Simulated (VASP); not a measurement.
Wanted: the native input for a VASP 6.6.1 run.

```
Task                   : single point
Functional             : PBE
Potentials or basis    : VASP PAW PBE potentials, release 64 (Ag, Ca_sv, Ir)
Cutoff                 : 520 eV
k mesh                 : 4 × 3 × 4
Occupations            : methfessel-paxton, width 0.15 eV
Spin                   : no spin polarisation
Dipole correction      : no
Further INCAR settings : ALGO = Normal; EDIFF = 1e-07; NBANDS = 28
```

The structure of CaAg2Ir (a cell with a defect) lies in POSCAR:

```
CaAg2Ir
1.0
    3.8104490000      0.0436940000      0.0003300000
    1.8437530000     -5.2195560000      0.0093060000
   -0.0003760000      0.0074050000     -4.2655130000
Ag Ca Ir
2 1 1
Direct
    0.4102350340      0.1492908578      0.0056965430
    0.5660931036      0.8462019087      0.5111921041
    0.1680967757      0.6702559706      0.0017221549
    0.8286793001      0.3253978460      0.4985774552
```

The cell was built by a generator and needn't be a form met in nature.

These files were run (other wordings do the same):

INCAR

```
PREC     = Accurate       # precision mode
ENCUT    = 520            # plane-wave cutoff, eV
EDIFF    = 1E-7           # SCF threshold, eV
ISMEAR   = 1              # smearing method
SIGMA    = 0.15           # smearing width, eV
LREAL    = False          # projectors in reciprocal space
LASPH    = True           # aspherical terms in the spheres
NELM     = 100            # most SCF steps
ALGO     = Normal         # electronic algorithm
ISIF     = 2              # what is computed and relaxed
LWAVE    = False          # write WAVECAR
LCHARG   = True           # write CHGCAR
GGA      = PE             # functional
LELF     = True           # ELF
LVHAR    = True         
NBANDS   = 28             # bands
```

KPOINTS

```
Automatic mesh
0
Gamma
  4 3 4
```

Potentials or basis: VASP PAW PBE potentials, release 64 (Ag, Ca_sv, Ir).

The run is started by

```console
$ cat potpaw_PBE.64/Ag/POTCAR potpaw_PBE.64/Ca_sv/POTCAR potpaw_PBE.64/Ir/POTCAR > POTCAR
$ mpirun -np 1 vasp_std > vasp.out
```

It gave:

| Property | Result |
| --- | --- |
| Pressure | -2.8 GPa |
| Largest force | 0.668 eV/Å |
| Band gap on the k mesh | none (metal or under the smearing width) |

Caveat: the k mesh is coarse (spacing up to 0.44 Å⁻¹), so the values aren't converged.

It took 33 s on 1 thread of AMD EPYC 9R45 (Zen 5), on a shared host, peak memory 0.2 GiB.
